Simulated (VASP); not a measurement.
Method: PBEsol GGA, VASP's PBE PAW potentials (set 64) (plane waves; VASP).

VASP ran on this input.

**POSCAR**
```
ZrSe2
1
    1.8682357727    -3.2358795005    -0.0000000000
    1.8682357727     3.2358795005    -0.0000000000
    0.0000000000     0.0000000000     6.1259565768
Zr Se
1 2
Direct
  0.0000000000   0.0000000000   0.0000000000
  0.3333330000   0.6666670000   0.2586873270
  0.6666670000   0.3333330000   0.7413126730
```

### INCAR
```
SYSTEM = ZrSe2
PREC = Accurate
ENCUT = 530
EDIFF = 1E-7
NELM = 100
ALGO = Normal
LREAL = .FALSE.
LASPH = .TRUE.
ISMEAR = 0
SIGMA = 0.05
GGA = PS
LMAXMIX = 4
LWAVE = .FALSE.
LCHARG = .FALSE.
IBRION = 6
ISIF = 3
NFREE = 2
POTIM = 0.015
NSW = 1
```

File KPOINTS:
```
Automatic
0
Gamma
7 7 4
0 0 0
```

POTCAR, in this order: Zr_sv Se (PBE.64 set). Program: vasp_std.

The run wrote:

VASP stops with an error: RE_READ_KPOINTS: the new IBZ does not contain all k-points of the original IBZ. ... try setting KBLOWUP=.FALSE. ... as a last resort: switch off symmetry ----> I REFUSE TO CONTINUE WITH THIS SICK JOB ... BYE!!! <----

Without a dispersion term in the relaxation, distances and binding between the weakly bound layers, chains or molecules are unreliable, and so is what depends on them.

The compound is ZrSe2 in the 1T layered structure. It was relaxed first.
